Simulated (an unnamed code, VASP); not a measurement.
**SnS2 in two plane-wave programs**

Aim: how closely do two programs agree when they are given the same cell, functional and k mesh? The cell is taken from a series of runs on this material, whose earlier steps may have relaxed, scaled, displaced or heated it; both programs get it as it stands.

Main program and level: unnamed code; plane waves, with VASP 6.6.1 beside it; PBE.

## Step 1: The structure

The cell holds 3 atoms: 1 Sn and 2 S. Cell: a = 3.506 Å, b = 3.506 Å, c = 30.000 Å, α = 90.0°, β = 90.0°, γ = 120.0°. Vacuum lies along c.

## Step 2: unnamed code: zone-centre phonons, PBE

The unnamed code runs on its PAW soft_1 files.

Second derivatives magnify differences that forces hide, and they need a tight electronic threshold.

The input, input.yaml:

```yaml
crystal:
  lattice:
    - [3.506243035, 0.0, 0.0]
    - [-1.7531215175, 3.0364955402, 0.0]
    - [0.0, 0.0, 30.0]
  atoms:
    - { symbol: Sn, position: [0.3333333333, 0.6666666667, 0.3333333333] }
    - { symbol: S, position: [0.6666666667, 0.3333333333, 0.3875945044] }
    - { symbol: S, position: [0.6666666667, 0.3333333333, 0.2790721623] }
  periodic: [true, true, false]
kpoints:
  mp_grid: { grid: [9, 9, 1] }
hamiltonian:
  xc: pbe
  pseudopotentials: { kind: paw, paw: { folder: soft_1 } }
scf:
  occupations: { method: fixed }
output:
  eigenvalues: true
phonons:
  method: dfpt
```

On the command line:

```
> dft run input.yaml --threads 4 --pin off --max-ram 16384MiB --backend cpu --events-out ev --progress --plain --runs-dir out
```

Numbers of over 12 decimals in the logs are rounded to 6 here.

Log:

```text
Engine: dft, aarch64-unknown-linux-gnu
Pseudopotentials: kind: paw
Pseudopotential: Sn, paw, valence charge 14, recommended cutoff 420 eV (normal), soft_1/Sn.paw
Pseudopotential: S, paw, valence charge 6, recommended cutoff 420 eV (normal), soft_1/S.paw
Functional definition: PBE
  parameter kappa = 0.804
  parameter beta = 0.066725
  exchange = pbe_x(kappa = kappa, mu = beta*pi^2/3)
  correlation = pbe_c(beta = beta)
Crystal: 3 atoms, lattice volume = 319.401 Å³
Basis set: ecut = 420 eV, 6215 PW (Γ), exchange–correlation on 48×48×432 points (8 copies of the dense FFT grid, shifted against one another)
Bands: 17, of which v1, the nominal top of the filled ones, is band 13 counted from 1 (12 counted from 0)
Symmetry: 12 space group operations
k-points: 25 of 81 (irreducible under 2 space group operations, time reversal used)
Non-local potential: Sn, projectors of the file, l = 0: 2, l = 1: 2, l = 2: 2, l = 3: 1
Non-local potential: S, projectors of the file, l = 0: 2, l = 1: 2, l = 2: 1
PAW form: soft (Blöchl's): semilocal exchange-correlation on the pseudo side does not see the compensation charge
PAW one-centre angular grid: Sn, 590 points (default); XC on 64 Gauss nodes
PAW one-centre angular grid: S, 110 points (default); XC on 64 Gauss nodes
Initial density: superposition of atomic densities (neutral atoms: chi_scale 0, normalization atom)
Initial wavefunctions: pseudopotential atomic-orbital guess
Functional: x = pbe(κ = 0.804, μ = 0.219515), c = pbe(β = 0.066725)
SCF iter   1: F=—  HF=-7829.259173 eV  |F-HF|=—  |Δ(HF+E_count)|=         —  Δρ=1.93e-2  dr2=2.14e0  ethr=3.10e-3  ⟨swp⟩=8.6  Hψ=2844  notcnv=0  defer=49
preconditioner: auto → none  [insulator: Δε(μ)=1.317 eV  Ē_g=15.391 eV  n_scr=16 (ndim 8)  ℏωp=10.6 eV  f_vac=0.757  ε∞_Penn≈1.5]
SCF iter   2: F=—  HF=-7828.799050 eV  |F-HF|=—  |Δ(HF+E_count)|=   4.60e-1  Δρ=9.92e-3  dr2=7.76e-1  ethr=3.10e-3  ⟨swp⟩=5.1  Hψ=1446  notcnv=0  defer=50
SCF iter   3: F=—  HF=-7828.639059 eV  |F-HF|=—  |Δ(HF+E_count)|=   1.60e-1  Δρ=4.95e-3  dr2=1.04e-1  ethr=2.99e-3  ⟨swp⟩=4.0  Hψ=957  notcnv=0  defer=50
SCF iter   4: F=—  HF=-7828.624641 eV  |F-HF|=—  |Δ(HF+E_count)|=   1.44e-2  Δρ=2.14e-3  dr2=9.93e-3  ethr=4.00e-4  ⟨swp⟩=3.6  Hψ=879  notcnv=0  defer=50
SCF iter   5: F=—  HF=-7828.624655 eV  |F-HF|=—  |Δ(HF+E_count)|=   1.37e-5  Δρ=3.46e-4  dr2=2.63e-4  ethr=3.82e-5  ⟨swp⟩=3.8  Hψ=797  notcnv=0  defer=50
SCF iter   6: F=—  HF=-7828.624715 eV  |F-HF|=—  |Δ(HF+E_count)|=   6.08e-5  Δρ=5.73e-5  dr2=6.25e-6  ethr=1.01e-6  ⟨swp⟩=3.5  Hψ=1001  notcnv=0  defer=50
SCF iter   7: F=—  HF=-7828.624720 eV  |F-HF|=—  |Δ(HF+E_count)|=   4.25e-6  Δρ=1.10e-5  dr2=3.44e-7  ethr=2.40e-8  ⟨swp⟩=3.7  Hψ=1073  notcnv=0  defer=50
SCF iter   8: F=—  HF=-7828.624766 eV  |F-HF|=—  |Δ(HF+E_count)|=   4.58e-5  Δρ=2.30e-6  dr2=1.98e-8  ethr=1.32e-9  ⟨swp⟩=3.2  Hψ=976  notcnv=0  defer=49
SCF iter   9: F=—  HF=-7828.624766 eV  |F-HF|=—  |Δ(HF+E_count)|=   2.42e-9  Δρ=4.39e-7  dr2=3.50e-10  ethr=7.60e-11  ⟨swp⟩=4.2  Hψ=1036  notcnv=0  defer=49
SCF iter  10: F=-7828.624766 eV  HF=-7828.624766 eV  |F-HF|=6.37e-12  |Δ(HF+E_count)|=  9.37e-11  Δρ=6.08e-8  dr2=1.80e-11  ethr=1.00e-12  ⟨swp⟩=23.3  Hψ=5835  notcnv=0
SCF 1 converged in 10 iterations: F = -7828.624766 eV  dr2 = 1.80e-11
  greatest PAW one-centre occupation: 0.993 electrons in one spin orbital (limit 2), on the Sn atom at site 0 (counted from 0), in its partial waves of l = 2
DFPT response loops at Γ: preconditioner auto → none (the input reference at scf.mixing.eps_inf says where Resta's filter doesn't serve); β = 0.50; Broyden in place of MSR1
SCF converged after 10 iterations
Free energy (F): -7828.624766 eV
Harris-Foulkes:  -7828.624766 eV  (|F-HF|=6.37e-12)
Internal energy: -7828.624766 eV  (E = F + TS)
E sigma→0 (E₀):  -7828.624766 eV
Fermi energy:    -6.160452 eV
--- Per-component energies (eV) ---
  E_band       = -460.629589
  E_kinetic    = 379.864394
  E_local      = -36276.940251  (includes V_loc(G=0)·N_el)
  E_nonlocal   = 214.583675
  E_hartree    = 17906.169815
  E_xc         = -302.413864
  E_vxc        = -244.169882  (∫ρ·V_xc dr)
  E_paw        = -5588.973803  (= ΣΔE_a)
  E_vpaw       = -346.307174  (= ΣTr[D̂ρ^β])
  E_aug_tail   = 0.000297  (compensation charges beyond the density's cutoff)
  E_ewald      = 15839.084970
  E_smearing   = -0.000000  (= −TS)
  E_closure    = -0.000000  (closes the sum)
  Σ components = -7828.624766   (vs F -7828.624766, Δ=0.00e0)
--- Band table (eV; the first three rows and the last of 25) ---
  k-point 0: bands = [... 9 lower, -6.8755, -6.8755, -6.1605, -6.1605, -4.8403, -1.2912, -0.8690, -0.8690]
  k-point 1: bands = [... 9 lower, -7.8863, -7.1228, -6.8168, -6.2565, -4.2508, -1.5377 (-1.5377°), -0.7229, -0.6142]
  k-point 2: bands = [... 9 lower, -8.4635, -7.6560, -7.4223, -6.4823, -4.1027, -2.4573, -0.2744, -0.2444]
  k-point 24: bands = [... 9 lower, -9.7678, -9.6950, -7.6877, -6.8877, -4.4069, -2.7252, -0.5074, 0.2294]
  ° read free of the cell's end (the report's vacuum.weakly_bound_levels)
--- Phonons (Γ-DFPT): 4 representative perturbations + reference, on 25 of 81 k-points (Σ response iterations 18) ---
  k mesh reduced under 2 symmetry operations, with k and −k counted as one. Each operation leaves every solved perturbation unchanged. A smaller set is not used because it would not reduce the number of displacements times k-points to solve
  ASR residual: 1.016e-4 → 0.000e0 eV/Å²; symmetrization residual: 7.761e-6 eV/Å²
  ASR residual per site (eV/Å²): 5.59e-5 1.02e-4 1.02e-4
  Γ frequencies (cm⁻¹): -96.05 -96.05 0.00 0.00 0.00 199.89 199.89 357.42 359.07
  non-analytic LO–TO correction: not included (Born effective charges unavailable; polar crystals: no LO–TO splitting at Γ)
```

Wall time 24 s (4 threads of Arm Neoverse V1, shared host); peak memory 0.94 GiB.

In the SCF lines HF is the Harris–Foulkes energy and dr2 the Hartree energy of the density residual, in eV; the loop may stop once dr2 is under the threshold and the program's other checks hold. Hψ counts applications of the Hamiltonian.

## Step 3: VASP: zone-centre phonons, PBE

The same cell, functional and mesh now go to VASP, with its own data sets.

Lines of VASP's logs that name or quote its potential files are left out.

The input, INCAR:

```
SYSTEM = SnS2
PREC = Accurate
ENCUT = 500
EDIFF = 1E-08
NELM = 120
ISMEAR = 0
SIGMA = 0.01
LREAL = .FALSE.
ALGO = Normal
GGA = PE
NBANDS = 19
LORBIT = 11
LWAVE = .FALSE.
LCHARG = .FALSE.
ISIF = 2
IBRION = 8
LASPH = .TRUE.
GGA_COMPAT = .FALSE.
EFERMI = MIDGAP
NELMDL = -8
KPAR = 2
```

The input, POSCAR:

```
SnS2
1.0
    3.5062430350      0.0000000000      0.0000000000
   -1.7531215175      3.0364955402      0.0000000000
    0.0000000000      0.0000000000     30.0000000000
Sn S
1 2
Direct
    0.3333333333      0.6666666667      0.3333333333
    0.6666666666      0.3333333334      0.3875945043
    0.6666666666      0.3333333334      0.2790721622
```

The input, KPOINTS:

```
Automatic mesh
0
Gamma
9 9 1
0 0 0
```

PAW data sets: Sn_d and S (PBE family, release 64).

On the command line:

```
> mpirun -np 2 vasp_std
```

Log:

```text
[banner, memory and clock lines left out]
running    2 mpi-ranks, on    1 nodes
 distrk:  each k-point on    1 cores,    2 groups
 distr:  one band on    1 cores,    1 groups

 POSCAR found type information on POSCAR SnS
 POSCAR found :  2 types and       3 ions
 LDA part: xc-table for (Slater+PW92), standard interpolation
 POSCAR, INCAR and KPOINTS ok, starting setup
 FFT: planning ... GRIDC
 FFT: planning ... GRID_SOFT
 FFT: planning ... GRID
 WAVECAR not read
 entering main loop
       N       E                     dE             d eps       ncg     rms          rms(c)
DAV:   1     0.185643842126E+03    0.18564E+03   -0.10445E+04   536   0.101E+03
DAV:   2     0.103020670648E+02   -0.17534E+03   -0.17159E+03   618   0.226E+02
DAV:   3    -0.121712087143E+02   -0.22473E+02   -0.22408E+02   564   0.940E+01
DAV:   4    -0.129004828791E+02   -0.72927E+00   -0.72784E+00   652   0.201E+01
DAV:   5    -0.129150327310E+02   -0.14550E-01   -0.14543E-01   735   0.276E+00
DAV:   6    -0.129152288084E+02   -0.19608E-03   -0.19607E-03   654   0.258E-01
DAV:   7    -0.129152339130E+02   -0.51047E-05   -0.51048E-05   726   0.414E-02
DAV:   8    -0.129152339975E+02   -0.84414E-07   -0.84312E-07   681   0.509E-03    0.868E+00
DAV:   9    -0.123221050562E+02    0.59313E+00   -0.13800E+00   679   0.121E+01    0.630E+00
DAV:  10    -0.122936900980E+02    0.28415E-01   -0.54710E-01   578   0.460E+00    0.904E-01
DAV:  11    -0.122804343676E+02    0.13256E-01   -0.83454E-02   636   0.265E+00    0.725E-01
DAV:  12    -0.122805808012E+02   -0.14643E-03   -0.52714E-03   528   0.470E-01    0.203E-01
DAV:  13    -0.122805991941E+02   -0.18393E-04   -0.74430E-04   723   0.235E-01    0.122E-01
DAV:  14    -0.122806481617E+02   -0.48968E-04   -0.14818E-04   538   0.743E-02    0.462E-02
[...]
DAV:  22    -0.122807875764E+02   -0.20230E-05   -0.25852E-08   500   0.967E-04    0.430E-04
DAV:  23    -0.122807892208E+02   -0.16444E-05   -0.22592E-08   488   0.600E-04    0.612E-04
DAV:  24    -0.122807900352E+02   -0.81440E-06   -0.14488E-08   486   0.391E-04    0.127E-04
DAV:  25    -0.122807902147E+02   -0.17957E-06   -0.50585E-10   532   0.194E-04    0.127E-04
DAV:  26    -0.122807904723E+02   -0.25761E-06   -0.23334E-09   487   0.161E-04    0.400E-05
DAV:  27    -0.122807905191E+02   -0.46787E-07    0.33830E-11   497   0.103E-04    0.404E-05
DAV:  28    -0.122807905565E+02   -0.37394E-07   -0.38457E-11   473   0.723E-05    0.279E-05
DAV:  29    -0.122807905610E+02   -0.44220E-08    0.26226E-10   449   0.353E-05
   1 F= -.12280791E+02 E0= -.12280791E+02  d E =0.000000E+00
 Linear response reoptimize wavefunctions to high precision
DAV:   1    -0.122807905632E+02   -0.22478E-08    0.28715E-10   458   0.187E-05
DAV:   2    -0.122807905631E+02    0.52751E-10    0.29502E-10   352   0.879E-06
 Linear response DOF=           4
 Linear response progress:
  Degree of freedom:   1/  4
       N       E                     dE             d eps       ncg     rms          rms(c)
RMM:   1    -0.204941853266E+00   -0.20494E+00    0.11257E+00  1835   0.152E+01
RMM:   2    -0.210128243798E+00   -0.51864E-02   -0.17007E-02  2757   0.104E+00    0.904E-02
RMM:   3    -0.209994447162E+00    0.13380E-03   -0.14613E-03  2937   0.265E-01    0.502E-02
RMM:   4    -0.209662813476E+00    0.33163E-03   -0.14372E-04  3045   0.938E-02    0.213E-02
RMM:   5    -0.209522651847E+00    0.14016E-03   -0.26439E-05  3041   0.373E-02    0.533E-03
RMM:   6    -0.209527304996E+00   -0.46531E-05   -0.40013E-06  3337   0.151E-02    0.228E-03
RMM:   7    -0.209534368589E+00   -0.70636E-05   -0.51071E-07  3390   0.596E-03    0.495E-04
RMM:   8    -0.209537660753E+00   -0.32922E-05   -0.13699E-07  3515   0.253E-03    0.127E-04
RMM:   9    -0.209538370655E+00   -0.70990E-06    0.52984E-08  3416   0.102E-03    0.482E-05
RMM:  10    -0.209538327922E+00    0.42732E-07    0.25487E-08  3498   0.477E-04    0.168E-05
RMM:  11    -0.209538387810E+00   -0.59888E-07    0.44130E-08  3417   0.209E-04    0.718E-06
RMM:  12    -0.209538350682E+00    0.37128E-07    0.20843E-08  3518   0.103E-04    0.310E-06
RMM:  13    -0.209538315603E+00    0.35079E-07    0.11052E-08  3470   0.517E-05    0.130E-06
RMM:  14    -0.209538303553E+00    0.12050E-07    0.86493E-09  3330   0.275E-05    0.538E-07
RMM:  15    -0.209538298145E+00    0.54082E-08    0.45550E-09  2695   0.151E-05    0.441E-07
 first order change of Fermi-energy  -0.17738E+00
 force on displaced ion       1 direction 1 :  -6.015  -0.000   0.000
 Linear response progress:
  Degree of freedom:   2/  4
       N       E                     dE             d eps       ncg     rms          rms(c)
RMM:   1    -0.242893272808E+00   -0.24289E+00    0.11640E+00   549   0.147E+01
RMM:   2    -0.245997714086E+00   -0.31044E-02   -0.18030E-02   820   0.107E+00    0.220E-01
RMM:   3    -0.244689671702E+00    0.13080E-02   -0.23163E-03   882   0.325E-01    0.116E-01
RMM:   4    -0.243834950458E+00    0.85472E-03   -0.47665E-04   893   0.148E-01    0.645E-02
RMM:   5    -0.243313175793E+00    0.52177E-03   -0.14978E-04   895   0.857E-02    0.245E-02
RMM:   6    -0.243251601694E+00    0.61574E-04    0.53205E-06   968   0.315E-02    0.126E-02
RMM:   7    -0.243350408602E+00   -0.98807E-04   -0.27489E-06   890   0.170E-02    0.309E-03
RMM:   8    -0.243356899374E+00   -0.64908E-05   -0.59069E-07   938   0.512E-03    0.102E-03
RMM:   9    -0.243364294946E+00   -0.73956E-05    0.20280E-08   912   0.209E-03    0.291E-04
RMM:  10    -0.243365293326E+00   -0.99838E-06   -0.15866E-07   950   0.847E-04    0.411E-04
RMM:  11    -0.243365478027E+00   -0.18470E-06   -0.41240E-07   888   0.682E-04    0.437E-04
RMM:  12    -0.243365372236E+00    0.10579E-06    0.12108E-07   922   0.327E-04    0.357E-04
RMM:  13    -0.243363997519E+00    0.13747E-05    0.17788E-07   916   0.332E-04    0.404E-04
 first order change of Fermi-energy  -0.14822E-02
 force on displaced ion       1 direction 3 :  -0.000   0.000 -19.689
 Linear response progress:
  Degree of freedom:   3/  4
       N       E                     dE             d eps       ncg     rms          rms(c)
RMM:   2    -0.992362438541E-01    0.76418E-03   -0.45073E-03  2737   0.442E-01    0.126E-01
RMM:   3    -0.997341750314E-01   -0.49793E-03   -0.46644E-04  2981   0.134E-01    0.580E-02
RMM:   4    -0.100180491363E+00   -0.44632E-03   -0.96498E-05  3064   0.597E-02    0.151E-02
RMM:   5    -0.100282034688E+00   -0.10154E-03   -0.86617E-06  3185   0.189E-02    0.688E-03
RMM:   6    -0.100264169961E+00    0.17865E-04   -0.11134E-06  3171   0.585E-03    0.308E-03
RMM:   7    -0.100278652842E+00   -0.14483E-04   -0.57505E-07  3166   0.251E-03    0.280E-04
RMM:   8    -0.100276647323E+00    0.20055E-05   -0.33921E-07  3394   0.750E-04    0.122E-04
RMM:   9    -0.100275758118E+00    0.88920E-06    0.68916E-08  3236   0.281E-04    0.366E-05
RMM:  10    -0.100276236925E+00   -0.47881E-06    0.35420E-08  3431   0.102E-04    0.209E-05
RMM:  11    -0.100276285318E+00   -0.48393E-07    0.20000E-07  3441   0.360E-05    0.109E-05
RMM:  12    -0.100276287711E+00   -0.23926E-08    0.18750E-08  3411   0.156E-05    0.329E-06
 first order change of Fermi-energy   0.88588E-01
 force on displaced ion       2 direction 1 :  -0.934  -0.001  -0.000
 Linear response progress:
  Degree of freedom:   4/  4
       N       E                     dE             d eps       ncg     rms          rms(c)
RMM:   1    -0.148404392551E+00   -0.14840E+00    0.16540E-03  1022   0.199E+00
RMM:   2    -0.144996738120E+00    0.34077E-02   -0.56261E-03   881   0.419E-01    0.201E-01
RMM:   3    -0.144773887027E+00    0.22285E-03   -0.55514E-04   921   0.133E-01    0.887E-02
RMM:   4    -0.144737696059E+00    0.36191E-04   -0.12645E-04   914   0.613E-02    0.449E-02
RMM:   5    -0.144766515554E+00   -0.28819E-04   -0.27985E-05   935   0.296E-02    0.138E-02
RMM:   6    -0.144771028066E+00   -0.45125E-05   -0.25929E-06   938   0.975E-03    0.481E-03
RMM:   7    -0.144769932636E+00    0.10954E-05   -0.81545E-07   888   0.462E-03    0.119E-03
RMM:   8    -0.144774075313E+00   -0.41427E-05   -0.25388E-07   947   0.175E-03    0.808E-04
RMM:   9    -0.144776564695E+00   -0.24894E-05   -0.54822E-07   904   0.815E-04    0.245E-04
RMM:  10    -0.144778197283E+00   -0.16326E-05   -0.14286E-06   847   0.682E-04    0.214E-04
RMM:  11    -0.144779252796E+00   -0.10555E-05    0.10385E-07   928   0.445E-04    0.116E-04
RMM:  12    -0.144780773517E+00   -0.15207E-05   -0.15823E-06   934   0.358E-04    0.820E-05
RMM:  13    -0.144781220844E+00   -0.44733E-06    0.39418E-07   946   0.208E-04    0.551E-05
RMM:  14    -0.144781197879E+00    0.22965E-07    0.11811E-07   919   0.108E-04    0.249E-05
RMM:  15    -0.144781270601E+00   -0.72722E-07   -0.60841E-08   925   0.847E-05    0.800E-06
RMM:  16    -0.144781321305E+00   -0.50704E-07   -0.13311E-08   930   0.532E-05    0.496E-06
RMM:  17    -0.144781328969E+00   -0.76642E-08    0.54997E-08   929   0.333E-05    0.426E-06
 first order change of Fermi-energy   0.17095E-01
 force on displaced ion       2 direction 3 :  -0.000   0.000 -12.452
 Linear response finished
```

(Continued in part 2 of 2.)

[Lines on the potential files, build, host, timing and source positions are cut from VASP's logs without a mark.]

[Logs are printed without paths, hosts, clocks, repeated set-up lines and the standing remarks that a program may print on its own settings, such as how far it seeks lower states.]

[Hosts, paths, dates, database ids (printed as entryN), source tags and the programs' standing remarks are cut or masked in the printed files.]

[VASP runs that did not converge can be left out without a line of their own.]
